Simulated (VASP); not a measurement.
```
BaF2
1.0
    0.00000     3.08817     3.08817
    3.08817     0.00000     3.08817
    3.08817     3.08817     0.00000
Ba F
1 2
Direct
  0.00000   0.00000   0.00000
  0.25000   0.25000   0.25000
  0.75000   0.75000   0.75000
```

All values below come from PBEsol GGA, VASP's PBE PAW potentials (set 64) (plane waves; VASP). Numerical set-up: 620 eV cut-off, 6×6×6 Γ-centred mesh, Gaussian smearing of 0.050 eV, potentials Ba_sv F.

Energy and stress use the plane-wave basis of the starting cell.

Task: The ions, cell shape and volume at an external pressure of 5.0 GPa are relaxed. Give the cell that the relaxation ends in.

Result: 
```
BaF2
1.0
    0.00000     3.01662     3.01662
    3.01662     0.00000     3.01662
    3.01662     3.01662     0.00000
Ba F
1 2
Cartesian
  0.00000   0.00000   0.00000
  1.50831   1.50831   1.50831
  4.52492   4.52492   4.52492
```
Space group Fm-3m (225), at a tolerance of 0.03 Å.

Task: How do energy and volume change from the first to the last step?

Result: The energy (σ→0) changes by +19.5 meV/atom and the volume by -6.8 %, in 3 ionic steps.

The compound is BaF2 in the fluorite structure. This run relaxes it under an external pressure of 5 GPa. Symmetry was kept, so distortions that lower it aren't found.
